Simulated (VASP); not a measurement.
# Re (I4_1/amd) in VASP: notebook

Runs on Re. Level: PBE. Tasks: single point.

Program: VASP 6.6.1. These are calculated values, not measurements. Logs are shortened: lines on timing, memory, paths and dates and some standing lists are left out, and cuts for length are marked.

## (1) The cell of the first run

The structure is tetragonal, space group I4_1/amd (No. 141). The conventional cell has a = 3.689 Å, b = 3.689 Å, c = 1.941 Å, α = 90.00°, β = 90.00°, γ = 90.00°. Re (site symmetry -4m2) has 10 Re at 1.91 to 2.35 Å within 2.5 Å.

## (2) Single point, PBE

File INCAR:

```
ALGO     = Normal         # electronic algorithm
EDIFF    = 1E-7           # SCF threshold, eV
ENCUT    = 520            # plane-wave cutoff, eV
GGA      = PE             # functional
ISIF     = 2              # what is computed and relaxed
ISMEAR   = -1             # smearing method
LASPH    = True           # aspherical terms in the spheres
LCHARG   = True           # write CHGCAR
LELF     = True           # ELF
LREAL    = False          # projectors in reciprocal space
LVHAR    = True         
LWAVE    = False          # write WAVECAR
NBANDS   = 14             # bands
NELM     = 60             # most SCF steps
PREC     = Accurate       # precision mode
SIGMA    = 0.1            # smearing width, eV
```

File KPOINTS:

```
k-points
0
Gamma
  18 18 18
```

File POSCAR:

```
Re
1.0
   -1.8447202257      1.8447202257      0.9707273679
    1.8447202257     -1.8447202257      0.9707273679
    1.8447202257      1.8447202257     -0.9707273679
Re
2
Direct
   -0.3750000000     -0.1250000000     -0.2500000000
    0.3750000000      0.1250000000      0.2500000000
```

Potentials or basis: VASP PAW PBE potentials, release 64 (Re).

The run is started by

```
$ cat potpaw_PBE.64/Re/POTCAR > POTCAR
$ mpirun -np 1 vasp_std > vasp.out
```

OUTCAR:

```text
EDIFF = 1E-7
   ENCUT = 520
   GGA = PE
   ISIF = 2
   ISMEAR = -1
   LASPH = True
   LREAL = False
   NELM = 60
   PREC = Accurate

 ion  position               nearest neighbor table
   1  0.625  0.875  0.750-   2 1.91   2 1.91   2 1.91   2 1.91   2 2.35   2 2.35   2 2.35   2 2.35
                             2 3.05   2 3.05
   2  0.375  0.125  0.250-   1 1.91   1 1.91   1 1.91   1 1.91   1 2.35   1 2.35   1 2.35   1 2.35
                             1 3.05   1 3.05

  LATTYP: Found a body centered tetragonal cell.
 ALAT       =     3.6894404514
 C/A-ratio  =     0.5262192903

  Lattice vectors:

 A1 = (  -1.8447202257,   1.8447202257,   0.9707273679)
 A2 = (   1.8447202257,  -1.8447202257,   0.9707273679)
 A3 = (   1.8447202257,   1.8447202257,  -0.9707273679)

Analysis of symmetry for initial positions (statically):
=====================================================================
 Subroutine PRICEL returns:
 Original cell was already a primitive cell.

 Routine SETGRP: Setting up the symmetry group for a
 body centered tetragonal supercell.

 Subroutine GETGRP returns: Found 16 space group operations
 (whereof  4 operations were pure point group operations)
 out of a pool of 16 trial point group operations.

The static configuration has the point symmetry C_2h.
 The point group associated with its full space group is D_4h.

Analysis of symmetry for dynamics (positions and initial velocities):
=====================================================================
 Subroutine PRICEL returns:
 Original cell was already a primitive cell.

 Routine SETGRP: Setting up the symmetry group for a
 body centered tetragonal supercell.

 Subroutine GETGRP returns: Found 16 space group operations
 (whereof  4 operations were pure point group operations)
 out of a pool of 16 trial point group operations.

The dynamic configuration has the point symmetry C_2h.
 The point group associated with its full space group is D_4h.

 Subroutine INISYM returns: Found 16 space group operations
 (whereof  4 operations are pure point group operations),
 and found     1 'primitive' translations

----------------------------------------------------------------------------------------

                                     Primitive cell

  volume of cell :      13.2135

  direct lattice vectors                    reciprocal lattice vectors
    -1.844720226  1.844720226  0.970727368     0.000000000  0.271043811  0.515077679
     1.844720226 -1.844720226  0.970727368     0.271043811  0.000000000  0.515077679
     1.844720226  1.844720226 -0.970727368     0.271043811  0.271043811  0.000000000

  length of vectors
     2.783576305  2.783576305  2.783576305     0.582039314  0.582039314  0.383313833

  position of ions in fractional coordinates (direct lattice)
     0.625000000  0.875000000  0.750000000
     0.375000000  0.125000000  0.250000000

  ion indices of the primitive-cell ions
   primitive index   ion index
                 1           1
                 2           2

----------------------------------------------------------------------------------------

 KPOINTS: k-points

Automatic generation of k-mesh.
 Grid dimensions read from file:
 generate k-points for:   18   18   18

 Generating k-lattice:

  Cartesian coordinates                     Fractional coordinates (reciprocal lattice)
     0.000000000  0.015057989  0.028615427     0.055555556 -0.000000000  0.000000000
     0.015057989  0.000000000  0.028615427    -0.000000000  0.055555556  0.000000000
     0.015057989  0.015057989  0.000000000     0.000000000  0.000000000  0.055555556

  Length of vectors
     0.032335517  0.032335517  0.021295213

  Shift w.r.t. Gamma in fractional coordinates (k-lattice)
     0.000000000  0.000000000  0.000000000

 Subroutine IBZKPT returns following result:
 ===========================================

 Found    480 irreducible k-points:

 Following reciprocal coordinates:
            Coordinates               Weight
  0.000000  0.000000  0.000000      1.000000
  0.055556 -0.000000  0.000000      8.000000
  0.111111 -0.000000  0.000000      8.000000
  0.166667  0.000000  0.000000      8.000000
  0.222222 -0.000000  0.000000      8.000000
  0.277778 -0.000000  0.000000      8.000000
[... 16 lines left out ...]
 -0.277778  0.055556 -0.000000     16.000000
 -0.222222  0.055556  0.000000     16.000000
 [... further k-points ...]
   k-points           NKPTS =    480   k-points in BZ     NKDIM =    480   number of bands    NBANDS=     14
   number of dos      NEDOS =    301   number of ions     NIONS =      2
   total plane-waves  NPLWV =  13824
   dimension x,y,z NGX =    24 NGY =   24 NGZ =   24
   dimension x,y,z NGXF=    48 NGYF=   48 NGZF=   48
   ions per type =               2
   NGX,Y,Z   is equivalent  to a cutoff of  14.33, 14.33, 14.33 a.u.
   NGXF,Y,Z  is equivalent  to a cutoff of  28.67, 28.67, 28.67 a.u.
 SYSTEM =  unknown system
   PREC   = accura    normal or accurate (medium, high low for compatibility)
   ISTART =      0    job   : 0-new  1-cont  2-samecut
   ICHARG =      2    charge: 1-file 2-atom 10-const
   ISPIN  =      1    spin polarized calculation?
   LNONCOLLINEAR =      F non collinear calculations
   LSORBIT =      F    spin-orbit coupling
   LASPH  =      T    aspherical Exc in radial PAW
   ENCUT  =  520.0 eV  38.22 Ry    6.18 a.u.   5.18  5.18  5.18*2*pi/ulx,y,z
   NELM   =     60;   NELMIN=  2; NELMDL= -5     # of ELM steps
   EDIFF  = 0.1E-06   stopping-criterion for ELM
   LREAL  =      F    real-space projection
   EDIFFG = 0.1E-05   stopping-criterion for IOM
   NSW    =      0    number of steps for IOM
   IBRION =     -1    ionic relax: 0-MD 1-quasi-New 2-CG
   NFREE  =      0    steps in history (QN), initial steepest desc. (CG)
   ISIF   =      2    stress and relaxation
   ISYM   =      2    0-nonsym 1-usesym 2-fastsym
   POTIM  = 0.5000    time-step for ionic-motion
   TEBEG  =    0.0;   TEEND  =   0.0 temperature during run
   PSTRESS=    0.0 pullay stress
   NELECT =      14.0000    total number of electrons
   NUPDOWN=      -1.0000    fix difference up-down
   EMIN   =  10.00;   EMAX   =-10.00  energy-range for DOS
   EFERMI =   0.00;   METHOD = LEGACY
   ISMEAR =    -1;   SIGMA  =   0.10  broadening in eV -4-tet -1-fermi 0-gaus
   EFERMI_NEDOS =   21; number of points for ismear=-14 and -15
   IALGO  =     38    algorithm
   IMIX   =      4    mixing-type and parameters
     AMIX     =   0.40;   BMIX     =  1.00
     AMIX_MAG =   1.60;   BMIX_MAG =  1.00
  volume/ion in A,a.u.               =       6.61        44.58
  Fermi-wavevector in a.u.,A,eV,Ry     =   1.668955  3.153869 37.897836  2.785412
  Thomas-Fermi vector in A             =   2.754712
   LORBIT       =      0    0 simple, 1 ext, 2 COOP (PROOUT), +10 PAW based schemes
   GGA     = PE    functional components
   LHFCALC =     F    Hartree Fock is set to
   AEXX    =    0.0000 exact exchange contribution
   IVDW    =     0    specifies the selected vdW correction
   LEPSILON=     F    determine dielectric tensor
   LRPA    =     F    only Hartree local field effects (RPA)
 non-spin polarized calculation
  energy-cutoff  :      520.00
  volume of cell :       13.21
 maximum number of plane-waves:       378
 NGX is ok and might be reduce to    24
   NGX = 11   NGY = 11   NGZ = 11

 number of electron      13.9999999 magnetization

 Free energy of the ion-electron system (eV)
  ---------------------------------------------------
  ext. energy  EPLUGINS =         0.00000000
  ---------------------------------------------------
  free energy    TOTEN  =        23.93346650 eV

  energy without entropy =       23.95745744  energy(sigma->0) =       23.94546197

 E-fermi :  23.5208     XC(G=0): -18.4408

 val. band max:       23.5150397762   @ k =  -0.3333   0.4444   0.2222
 cond. band min:      23.5254380405   @ k =  -0.2778   0.3333   0.1111
 fundamental gap:      0.0103982642
 Fermi energy:        23.5207698296

 k-point     1 :       0.0000    0.0000    0.0000
  band No.  band energies     occupation
      1       1.1035      2.00000
      2       8.1952      2.00000
      3       8.9470      2.00000
      4      10.0176      2.00000
      5      11.1492      2.00000
      6      22.6073      1.99978
      7      22.6073      1.99978
      8      23.3844      1.59259
      9      23.3844      1.59259
     10      34.9952      0.00000
     11      41.1147      0.00000
     12      41.5333      0.00000
     13      41.5333      0.00000
     14      45.9587      0.00000

 k-point     2 :       0.0556   -0.0000    0.0000
  band No.  band energies     occupation
      1       1.3099      2.00000
      2       8.3479      2.00000
      3       9.3059      2.00000
      4      10.6197      2.00000
      5      11.6268      2.00000
      6      19.7390      2.00000
      7      19.8571      2.00000
      8      25.9617      0.00000
      9      26.0187      0.00000
     10      34.7302      0.00000
     11      39.0719      0.00000
     12      40.7864      0.00000
     13      42.3998      0.00000
     14      46.6432      0.00000

 k-point     3 :       0.1111   -0.0000    0.0000
  band No.  band energies     occupation
      1       1.9179      2.00000
      2       8.7643      2.00000
      3      10.0761      2.00000
      4      12.2745      2.00000
      5      13.1482      2.00000
      6      16.6463      2.00000
      7      17.3823      2.00000
      8      27.6221      0.00000
      9      27.6668      0.00000
     10      34.0364      0.00000
     11      37.3666      0.00000
     12      40.5860      0.00000
     13      42.8322      0.00000
     14      47.6073      0.00000
[... 324 lines left out ...]
 k-point    23 :      -0.2778    0.0556   -0.0000
  band No.  band energies     occupation
      1       4.7237      2.00000
      2       8.9321      2.00000
      3      10.6459      2.00000
      4      12.5381      2.00000
      5      16.6823      2.00000
      6      17.2885      2.00000
      7      20.3374      2.00000
      8      24.8511      0.00000
      9      25.4111      0.00000
     10      30.8444      0.00000
     11      36.2324      0.00000
     12      44.1870      0.00000
     13      46.3903      0.00000
     14      47.3633      0.00000

 k-point    24 :      -0.2222    0.0556    0.0000
  band No.  band energies     occupation
      1       3.4960      2.00000
      2       9.4516      2.00000
      3      10.6116      2.00000
      4      13.9452      2.00000
      5      14.7135      2.00000
      6      15.5036      2.00000
      7      18.1127      2.00000
      8      25.9766      0.00000
      9      27.0887      0.00000
     10      32.0938      0.00000
     11      36.3672      0.00000
     12      42.0424      0.00000
     13      44.8109      0.00000
     14      47.7503      0.00000

 [... further k-points ...]

------------------------ aborting loop because EDIFF is reached ----------------------------------------

  FORCE on cell =-STRESS in cart. coord.  units (eV):
  Direction    XX          YY          ZZ          XY          YZ          ZX
  --------------------------------------------------------------------------------------
  -------------------------------------------------------------------------------------
  Total      127.9838646    127.9838646    126.3772672     -0.0000000     -0.0000000      0.0000000
  in kB    15518.4205932  15518.4205932  15323.6159287     -0.0000000     -0.0000000      0.0000000
  external PRESSURE =   15453.4857051 kB  Pullay stress =       0.0000000 kB

 VOLUME and BASIS-vectors are now :
 -----------------------------------------------------------------------------
  energy-cutoff  :      520.00
  volume of cell :       13.21
      direct lattice vectors                 reciprocal lattice vectors
    -1.844720226  1.844720226  0.970727368     0.000000000  0.271043811  0.515077679
     1.844720226 -1.844720226  0.970727368     0.271043811  0.000000000  0.515077679
     1.844720226  1.844720226 -0.970727368     0.271043811  0.271043811  0.000000000

 POSITION                                       TOTAL-FORCE (eV/Angst)
 -----------------------------------------------------------------------------------
      1.84472      0.92236      0.72805         0.000000      0.000000     -0.000000
     -0.00000      0.92236      0.24268        -0.000000     -0.000000      0.000000
 -----------------------------------------------------------------------------------
    total drift:                               -0.000000      0.000000      0.000000

  FREE ENERGIE OF THE ION-ELECTRON SYSTEM (eV)
  ---------------------------------------------------
  free  energy   TOTEN  =        23.9334664956 eV

  energy  without entropy=       23.9574574420  energy(sigma->0) =       23.94546197
```

Wall time 80 s (1 thread of Intel Xeon Platinum 8375C at 2.90GHz (Ice Lake), shared host); peak memory 0.21 GiB.

The run converged, but its numbers aren't listed here, since they failed a check.

Caveat: atoms lie so close that the PAW spheres overlap strongly, which falsifies energies and pressures; spin-orbit coupling is left out, which moves the levels of the heavy elements.

(Continued in part 2 of 3.)
